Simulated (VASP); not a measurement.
Computed with PBEsol GGA, VASP's PBE PAW potentials (set 64) (plane waves; VASP).

The input files of a VASP run:

**KPOINTS**
```
Regular mesh
0
Gamma
4 4 1
```

**INCAR**
```
ENCUT = 450
ALGO = Normal
DIPOL = 0.5 0.5 0.5
SIGMA = 0.05
LDIPOL = .TRUE.
LORBIT = 11   # lm-projected
GGA = PS   # PBEsol
PREC = Normal
EDIFF = 1E-6
NELMIN = 4
ISMEAR = 0   # Gaussian
NELM = 100   # most electronic steps
LASPH = .TRUE.
SYSTEM = SiC(110) slab
LVHAR = .TRUE.
IDIPOL = 3
LWAVE = .FALSE.
LCHARG = .FALSE.
LREAL = Auto
```

POSCAR:
```
SiC(110) slab
1
    5.0518812388     0.0000000000     0.0000000000
    0.0000000000     5.3295225591     0.0000000000
    0.0000000000     0.0000000000    24.2164019287
Si C
12 12
Direct
  0.0176757592   0.8841915602   0.6499662141
  0.5176757592   0.6158084398   0.6499662141
  0.9973116068   0.4160052502   0.5972542716
  0.4973116068   0.0839947498   0.5972542716
  0.0006583384   0.9156241490   0.5315041677
  0.5006583384   0.5843758510   0.5315041677
  0.0006583384   0.4156241490   0.4684958323
  0.5006583384   0.0843758510   0.4684958323
  0.9973116068   0.9160052502   0.4027457284
  0.4973116068   0.5839947498   0.4027457284
  0.0176757592   0.3841915602   0.3500337859
  0.5176757592   0.1158084398   0.3500337859
  0.3616076274   0.9144312055   0.6576807544
  0.8616076274   0.5855687945   0.6576807544
  0.3712759362   0.4137695437   0.5959168568
  0.8712759362   0.0862304563   0.5959168568
  0.3764707320   0.9182627595   0.5318489880
  0.8764707320   0.5817372405   0.5318489880
  0.3764707320   0.4182627595   0.4681510120
  0.8764707320   0.0817372405   0.4681510120
  0.3712759362   0.9137695437   0.4040831432
  0.8712759362   0.5862304563   0.4040831432
  0.3616076274   0.4144312055   0.3423192456
  0.8616076274   0.0855687945   0.3423192456
```

POTCAR, in this order: Si C (PBE.64 set). Program: vasp_std. Read from the step before: WAVECAR.

Question: What will the output report for the number of irreducible k-points (NKPTS), largest plane-wave count, number of space-group operations, FFT grid (NGX, NGY, NGZ)?

Answer: 
```json
{
 "number of irreducible k-points (NKPTS)": "9",
 "largest_plane_wave_count": "14178",
 "number_of_space_group_operations": "4",
 "FFT grid (NGX, NGY, NGZ)": "28 × 28 × 126"
}
```

The cell is a thin slab with vacuum, built from SiC (wurtzite, the rare 2H polytype): (110) face.
